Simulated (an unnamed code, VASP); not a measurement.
# BiP (rocksalt type (invented)): VASP beside the unnamed code

One calculation is typed for both programs; each brings its own data sets. How far apart do they land? The cell is generated by rule, not measured, and may not be a known phase. The cell is taken from a series of runs on this material, whose earlier steps may have relaxed, scaled, displaced or heated it; both programs get it as it stands.

Program: the unnamed code. Level of theory: plane waves, with VASP 6.6.1 beside it; LDA. Results are calculated unless marked as measured.

### 1. Set-up

It takes space group Fm-3m (No. 225, cubic). The conventional cell has a = 5.735 Å, b = 5.735 Å, c = 5.735 Å, α = 90.00°, β = 90.00°, γ = 90.00°. Bi has 6 P at 2.87 Å nearest. Nearest to P lie 6 Bi at 2.87 Å. Farther neighbours are not listed.

Structure file:

```
Bi P
1.0
     0.00000    2.86736    2.86736
     2.86736    0.00000    2.86736
     2.86736    2.86736    0.00000
Bi P
1 1
Cartesian
  0.0000 0.0000 0.0000
  2.8674 2.8674 2.8674
```

### 2. VASP: relaxation of cell and atoms, LDA

The relaxed volume is the usual yardstick between codes: in a stiff, nearly cubic crystal its relative difference is about their pressure difference at one cell divided by the bulk modulus.

Lines of VASP's logs that name or quote its potential files are left out.

File INCAR:

```
SYSTEM = BiP
  PREC = Accurate
  ENCUT = 600
  EDIFF = 1E-7
  ISMEAR = 0
  SIGMA = 0.1
  LREAL = .FALSE.
  LASPH = .TRUE.
  NELM = 80
  ALGO = Normal
  ISIF = 3
  LWAVE = .FALSE.
  LCHARG = .FALSE.
  IBRION = 2
  NSW = 100
  EDIFFG = -0.005
```

File POSCAR:

```
BiP
1.0
    0.0000000000      2.8673560716      2.8673560716
    2.8673560716      0.0000000000      2.8673560716
    2.8673560716      2.8673560716      0.0000000000
Bi P
1 1
Direct
    0.0000000000      0.0000000000      0.0000000000
    0.5000000000      0.5000000000      0.5000000000
```

File KPOINTS:

```
Automatic mesh
0
G
  12 12 12
  0 0 0
```

Potentials, in the order of the species: Bi_d and P (LDA family, release 64).

Started as:

```
$ mpirun -np 1 vasp_std > vasp.out
```

Numbers of over 12 decimals in the logs are rounded to 6 here.

Log:

```text
[banner, memory and clock lines left out]
POSCAR found type information on POSCAR BiP
 POSCAR found :  2 types and       2 ions
 LDA part: xc-table for (Slater(with rela. corr.)+CA(PZ))
 , standard interpolation
 POSCAR, INCAR and KPOINTS ok, starting setup
 FFT: planning ... GRIDC
 FFT: planning ... GRID_SOFT
 FFT: planning ... GRID
 WAVECAR not read
 entering main loop
N       E                     dE             d eps       ncg     rms          rms(c)
DAV:   1     0.153385400114E+03    0.15339E+03   -0.11269E+04  2028   0.175E+03
DAV:   2    -0.134500358467E+00   -0.15352E+03   -0.15103E+03  2124   0.408E+02
DAV:   3    -0.104864380687E+02   -0.10352E+02   -0.10129E+02  2682   0.103E+02
DAV:   4    -0.107232541165E+02   -0.23682E+00   -0.23667E+00  2320   0.172E+01
DAV:   5    -0.107317880753E+02   -0.85340E-02   -0.85338E-02  2896   0.305E+00    0.351E+00
DAV:   6    -0.104156985112E+02    0.31609E+00   -0.10549E+00  2858   0.688E+00    0.202E+00
DAV:   7    -0.104142903133E+02    0.14082E-02   -0.10971E-01  2286   0.174E+00    0.116E+00
DAV:   8    -0.104116942053E+02    0.25961E-02   -0.13818E-02  2316   0.117E+00    0.124E-01
DAV:   9    -0.104108977490E+02    0.79646E-03   -0.37510E-03  2850   0.485E-01    0.797E-02
DAV:  10    -0.104109241252E+02   -0.26376E-04   -0.27185E-04  2298   0.120E-01    0.181E-02
DAV:  11    -0.104109242535E+02   -0.12829E-06   -0.15869E-05  2802   0.336E-02    0.760E-03
DAV:  12    -0.104109244161E+02   -0.16266E-06   -0.76681E-07  2430   0.761E-03    0.118E-03
DAV:  13    -0.104109244151E+02    0.10150E-08   -0.19560E-08  1350   0.211E-03
   1 F= -.10410924E+02 E0= -.10410397E+02  d E =-.104109E+02
       N       E                     dE             d eps       ncg     rms          rms(c)
DAV:   1    -0.104115688256E+02   -0.64441E-03   -0.18163E-02  2556   0.236E+00    0.137E-01
DAV:   2    -0.104110358344E+02    0.53299E-03   -0.97730E-04  2472   0.583E-01    0.554E-02
DAV:   3    -0.104109309395E+02    0.10489E-03   -0.46747E-04  2594   0.364E-01    0.829E-03
DAV:   4    -0.104109321264E+02   -0.11869E-05   -0.10773E-05  2100   0.382E-02    0.445E-03
DAV:   5    -0.104109326003E+02   -0.47387E-06   -0.19114E-06  2920   0.170E-02    0.148E-03
DAV:   6    -0.104109325789E+02    0.21368E-07   -0.18642E-07  1398   0.778E-03
   2 F= -.10410933E+02 E0= -.10410408E+02  d E =-.816378E-05
       N       E                     dE             d eps       ncg     rms          rms(c)
DAV:   1    -0.104110384573E+02   -0.10586E-03   -0.28382E-03  2544   0.930E-01    0.539E-02
DAV:   2    -0.104109553192E+02    0.83138E-04   -0.15274E-04  2466   0.231E-01    0.218E-02
DAV:   3    -0.104109389978E+02    0.16321E-04   -0.72629E-05  2568   0.144E-01    0.329E-03
DAV:   4    -0.104109391884E+02   -0.19060E-06   -0.16720E-06  2112   0.150E-02    0.179E-03
DAV:   5    -0.104109392629E+02   -0.74493E-07   -0.27597E-07  1988   0.669E-03
   3 F= -.10410939E+02 E0= -.10410414E+02  d E =-.148477E-04
[... lines that VASP prints between these steps are left out, but for these:]
 reached required accuracy - stopping structural energy minimisation
```

From OUTCAR (step 2):

```text
 ion  position               nearest neighbor table
   1  0.000  0.000  0.000-   2 2.87   2 2.87   2 2.87   2 2.87   2 2.87   2 2.87
   2  0.500  0.500  0.500-   1 2.87   1 2.87   1 2.87   1 2.87   1 2.87   1 2.87

----------------------------------------------------------------------------------------

  volume of cell :      47.1493

  direct lattice vectors                    reciprocal lattice vectors
     0.000000000  2.867356072  2.867356072    -0.174376669  0.174376669  0.174376669
     2.867356072  0.000000000  2.867356072     0.174376669 -0.174376669  0.174376669
     2.867356072  2.867356072  0.000000000     0.174376669  0.174376669 -0.174376669

 Following reciprocal coordinates:
            Coordinates               Weight
  0.000000  0.000000  0.000000      1.000000
  0.083333  0.000000  0.000000      8.000000
  0.166667  0.000000  0.000000      8.000000
  0.250000  0.000000  0.000000      8.000000
  0.333333  0.000000  0.000000      8.000000
  0.416667  0.000000  0.000000      8.000000
  0.500000  0.000000  0.000000      4.000000
  0.083333  0.083333  0.000000      6.000000
  0.166667  0.083333  0.000000     24.000000
  0.250000  0.083333  0.000000     24.000000
  0.333333  0.083333  0.000000     24.000000
  0.416667  0.083333  0.000000     24.000000
  0.500000  0.083333  0.000000     24.000000
 -0.416667  0.083333  0.000000     24.000000
 -0.333333  0.083333  0.000000     24.000000
 -0.250000  0.083333  0.000000     24.000000
 -0.166667  0.083333  0.000000     24.000000
 -0.083333  0.083333  0.000000     12.000000
  0.166667  0.166667  0.000000      6.000000
  0.250000  0.166667  0.000000     24.000000
  0.333333  0.166667  0.000000     24.000000
  0.416667  0.166667  0.000000     24.000000
  0.500000  0.166667  0.000000     24.000000
 -0.416667  0.166667  0.000000     24.000000
 [... further k-points ...]
   k-points           NKPTS =     72   k-points in BZ     NKDIM =     72   number of bands    NBANDS=     14
[...]
1     -15.3134      2.00000
      2     -15.3069      2.00000
      3     -15.2955      2.00000
      4     -15.2795      2.00000
      5     -15.2739      2.00000
      6      -5.2733      2.00000
      7      -0.7390      2.00000
      8       5.6362      2.00000
      9       5.9659      2.00000
     10       7.1318      2.00000
     11       8.4537      0.00000
     12       9.8944      0.00000
     13       9.9945      0.00000
     14      13.4998      0.00000

 k-point    12 :       0.4167    0.0833    0.0000
  band No.  band energies     occupation
      1     -15.3162      2.00000
      2     -15.3106      2.00000
      3     -15.2933      2.00000
      4     -15.2732      2.00000
      5     -15.2680      2.00000
      6      -4.5921      2.00000
      7      -1.8329      2.00000
      8       5.8429      2.00000
      9       6.1072      2.00000
     10       6.5914      2.00000
     11       8.6612      0.00000
     12       9.1439      0.00000
     13       9.4643      0.00000
     14      14.4757      0.00000

 k-point    13 :       0.5000    0.0833    0.0000
  band No.  band energies     occupation
      1     -15.3171      2.00000
      2     -15.3130      2.00000
      3     -15.2921      2.00000
      4     -15.2689      2.00000
      5     -15.2660      2.00000
      6      -3.8945      2.00000
      7      -2.7303      2.00000
      8       5.7981      2.00000
      9       6.1827      2.00000
     10       6.7016      2.00000
     11       8.5109      0.00000
     12       8.6113      0.00000
     13       9.3922      0.00000
     14      15.6171      0.00000

 k-point    14 :      -0.4167    0.0833    0.0000
  band No.  band energies     occupation
      1     -15.3158      2.00000
      2     -15.3136      2.00000
      3     -15.2921      2.00000
      4     -15.2685      2.00000
      5     -15.2681      2.00000
      6      -4.0997      2.00000
      7      -2.4887      2.00000
      8       5.4290      2.00000
      9       6.6147      2.00000
     10       7.1405      2.00000
     11       8.0480      0.00030
     12       8.3081      0.00000
     13       9.7694      0.00000
     14      15.6843      0.00000

 [... further k-points ...]

------------------------ aborting loop because EDIFF is reached ----------------------------------------

  FORCE on cell =-STRESS in cart. coord.  units (eV):
  Direction    XX          YY          ZZ          XY          YZ          ZX
  --------------------------------------------------------------------------------------
  augment   119.57971   119.57971   119.57971     0.00001     0.00001     0.00001
  -------------------------------------------------------------------------------------
  Total       -0.0008417     -0.0008417     -0.0008417      0.0000000      0.0000000      0.0000000
  in kB       -0.0285685     -0.0285685     -0.0285685      0.0000000      0.0000000      0.0000000
  external PRESSURE =      -0.0285685 kB  Pullay stress =       0.0000000 kB

 VOLUME and BASIS-vectors are now :
 -----------------------------------------------------------------------------
  energy-cutoff  :      600.00
  volume of cell :       47.20
      direct lattice vectors                 reciprocal lattice vectors
    -0.000000000  2.868428158  2.868428158    -0.174311495  0.174311495  0.174311495
     2.868428158  0.000000000  2.868428158     0.174311495 -0.174311495  0.174311495
     2.868428158  2.868428158 -0.000000000     0.174311495  0.174311495 -0.174311495

 POSITION                                       TOTAL-FORCE (eV/Angst)
 -----------------------------------------------------------------------------------
      0.00000      0.00000      0.00000        -0.000000      0.000000      0.000000
      2.86843      2.86843      2.86843         0.000000      0.000000     -0.000000
 -----------------------------------------------------------------------------------
    total drift:                                0.000000     -0.000000     -0.000000

  FREE ENERGIE OF THE ION-ELECTRON SYSTEM (eV)
  ---------------------------------------------------
  free  energy   TOTEN  =       -10.4109392629 eV

  energy  without entropy=      -10.4098882676  energy(sigma->0) =      -10.41041377

 reached required accuracy - stopping structural energy minimisation

[... 10 further parts left out ...]
```

(Part 1 of 2 ends here.)

[Lines on the potential files, build, host, timing and source positions are cut from VASP's logs without a mark.]

[Logs are printed without paths, hosts, clocks, repeated set-up lines and the standing remarks that a program may print on its own settings, such as how far it seeks lower states.]

[Hosts, paths, dates, database ids (printed as entryN), source tags and the programs' standing remarks are cut or masked in the printed files.]

[VASP runs that did not converge can be left out without a line of their own.]
